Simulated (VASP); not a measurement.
Method: PBE GGA, VASP's PBE PAW potentials (set 64) (plane waves; VASP 6.6.1).

A VASP calculation is set up with these files.

### KPOINTS
```
Automatic
0
Gamma
  8 8 5
0 0 0
```

POSCAR:
```
MnSb
1
    2.0650000000    -3.5766850000     0.0000000000
    2.0650000000     3.5766850000     0.0000000000
    0.0000000000     0.0000000000     5.7900000000
Mn Sb
2 2
Direct
  0.0000000000   0.0000000000   0.5000000000
  0.0000000000   0.0000000000   0.0000000000
  0.3333330000   0.6666670000   0.2500000000
  0.6666670000   0.3333330000   0.7500000000
```

**INCAR**
```
ALGO  =  Normal
EDIFF  =  1E-6
ENCUT  =  700
GGA  =  PE
ISIF  =  2
ISMEAR  =  1
ISPIN  =  2
LASPH  =  T
LCHARG  =  F
LMAXMIX  =  4
LORBIT  =  10
LREAL  =  F
LWAVE  =  F
MAGMOM  =  3.6 3.6 0.0 0.0
NELM  =  100
PREC  =  Accurate
SIGMA  =  0.1
SYSTEM  =  MnSb
```

POTCAR, in this order: Mn_pv Sb (PBE.64 set). Program: vasp_std.

Output of the run:

OSZICAR:
```
       N       E                     dE             d eps       ncg     rms          rms(c)
DAV:   1     0.358720358624E+03    0.35872E+03   -0.21867E+04  3256   0.170E+03
DAV:   2    -0.744711728438E+01   -0.36617E+03   -0.35483E+03  3168   0.429E+02
DAV:   3    -0.276294734252E+02   -0.20182E+02   -0.19439E+02  3714   0.105E+02
DAV:   4    -0.281817288475E+02   -0.55226E+00   -0.54753E+00  3472   0.161E+01
DAV:   5    -0.281916762275E+02   -0.99474E-02   -0.99435E-02  3632   0.270E+00    0.145E+01
DAV:   6    -0.295884600920E+02   -0.13968E+01   -0.31557E+01  3382   0.555E+01    0.206E+01
DAV:   7    -0.262179193366E+02    0.33705E+01   -0.12489E+01  3242   0.390E+01    0.593E+00
DAV:   8    -0.263243418373E+02   -0.10642E+00   -0.71636E-01  3306   0.467E+00    0.272E+00
DAV:   9    -0.263136972351E+02    0.10645E-01   -0.17819E-01  3332   0.354E+00    0.126E+00
DAV:  10    -0.263167529379E+02   -0.30557E-02   -0.15783E-02  3334   0.905E-01    0.756E-01
DAV:  11    -0.263177426485E+02   -0.98971E-03   -0.23469E-03  3604   0.417E-01    0.374E-01
DAV:  12    -0.263180502519E+02   -0.30760E-03   -0.12876E-03  3596   0.304E-01    0.132E-01
DAV:  13    -0.263180669351E+02   -0.16683E-04   -0.14167E-04  3416   0.841E-02    0.815E-02
DAV:  14    -0.263180791318E+02   -0.12197E-04   -0.65604E-05  3390   0.610E-02    0.294E-02
DAV:  15    -0.263180806797E+02   -0.15479E-05   -0.27904E-06  3044   0.159E-02    0.121E-02
DAV:  16    -0.263180799869E+02    0.69286E-06   -0.61058E-07  1710   0.598E-03
   1 F= -.26318080E+02 E0= -.26318024E+02  d E =-.168738E-03  mag=     6.7041
```

OUTCAR:
```
------------------------ aborting loop because EDIFF is reached ----------------------------------------
  FORCE on cell =-STRESS in cart. coord.  units (eV):
  Direction    XX          YY          ZZ          XY          YZ          ZX
  --------------------------------------------------------------------------------------
  Total       -1.1431090     -1.1431091     -2.0450964      0.0000000      0.0000000      0.0000000
  in kB      -21.4135626    -21.4135636    -38.3102566      0.0000000      0.0000000      0.0000000
  external PRESSURE =     -27.0457943 kB  Pullay stress =       0.0000000 kB
  volume of cell :       85.53
      direct lattice vectors                 reciprocal lattice vectors
     2.065000000 -3.576685000  0.000000000     0.242130751 -0.139794251  0.000000000
     2.065000000  3.576685000  0.000000000     0.242130751  0.139794251  0.000000000
     0.000000000  0.000000000  5.790000000     0.000000000  0.000000000  0.172711572
 POSITION                                       TOTAL-FORCE (eV/Angst)
 -----------------------------------------------------------------------------------
      0.00000      0.00000      2.89500        -0.000000      0.000000     -0.000000
      0.00000      0.00000      0.00000        -0.000000      0.000000     -0.000000
      2.06500      1.19223      1.44750         0.000000      0.000000     -0.000000
      2.06500     -1.19223      4.34250        -0.000000     -0.000000      0.000000
 -----------------------------------------------------------------------------------
    total drift:                               -0.000000     -0.000000      0.000000
  FREE ENERGIE OF THE ION-ELECTRON SYSTEM (eV)
  ---------------------------------------------------
  free  energy   TOTEN  =       -26.3180799869 eV

  energy  without entropy=      -26.3179112493  energy(sigma->0) =      -26.31802374

 total charge

# of ion       s       p       d       tot
------------------------------------------
    1        0.274   6.210   5.037  11.521
    2        0.274   6.210   5.037  11.521
    3        1.141   1.267   0.041   2.450
    4        1.141   1.267   0.041   2.450
--------------------------------------------------
tot          2.831  14.955  10.156  27.943

 magnetization (x)

# of ion       s       p       d       tot
------------------------------------------
    1        0.037   0.027   3.330   3.394
    2        0.037   0.027   3.330   3.394
    3        0.012  -0.144   0.006  -0.126
    4        0.012  -0.144   0.006  -0.126
--------------------------------------------------
tot          0.098  -0.235   6.672   6.535
```
(Selected blocks of OUTCAR.)

The moments were started parallel, and other spin orders were not tried in this run.

The compound is MnSb in the NiAs type structure. The cell was not relaxed at this level. The run is one of a series of settings (ENCUT = 700 against the base run), some of them coarse on purpose.
